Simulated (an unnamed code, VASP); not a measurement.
**Cu2Te3: VASP beside the unnamed code**

```
CELL_PARAMETERS angstrom
6.58147 0.00000 0.00000
0.00000 6.58147 0.00000
0.00000 0.00000 6.58147
ATOMIC_POSITIONS crystal
Cu 0.25000 0.25000 0.25000
Cu 0.25000 0.75000 0.75000
Cu 0.75000 0.75000 0.25000
Cu 0.75000 0.25000 0.75000
Te 0.00000 0.50000 0.50000
Te 0.00000 0.50000 0.00000
Te 0.50000 0.00000 0.50000
Te 0.00000 0.00000 0.50000
Te 0.50000 0.00000 0.00000
Te 0.50000 0.50000 0.00000
```

Alike in both runs: task single point; functional PBE; k mesh 4 × 4 × 4; occupations gaussian, width 0.1 eV; no spin polarisation.

|  | VASP | unnamed code |
| --- | --- | --- |
| version | VASP 6.6.1 | unnamed code |
| potentials or method | VASP PAW PBE potentials, release 64 (Cu, Te) | scalar-relativistic, plane waves, PAW |
| plane-wave cutoff (eV) | 520 | 420 |
| valence electrons in the cell | 80 | 172 |

|  | VASP | unnamed code | unnamed code less VASP |
| --- | --- | --- | --- |
| gap on the k mesh at the Fermi level (eV) | none | none | - |
| pressure (GPa) | -2.4 | -2.4 | +0.04 |

A gap of «none» marks a metal or a gap that the smearing closes. The two sets of potentials don't hold the same shells in valence.

Spin-orbit coupling is left out, which matters for the levels of Te.

Cost of the runs:

- unnamed code: 31 s of wall time on 1 thread (processor not recorded), started by `dft run input.yaml --threads 1 --pin off --max-ram 2560MiB --backend cpu --events-out ev --progress --plain --runs-dir out`.

Each run was timed once on a host shared with other jobs, which can slow it. A time includes anything else that the run computed. The unnamed code was a development build. These times show the scale of the cost.
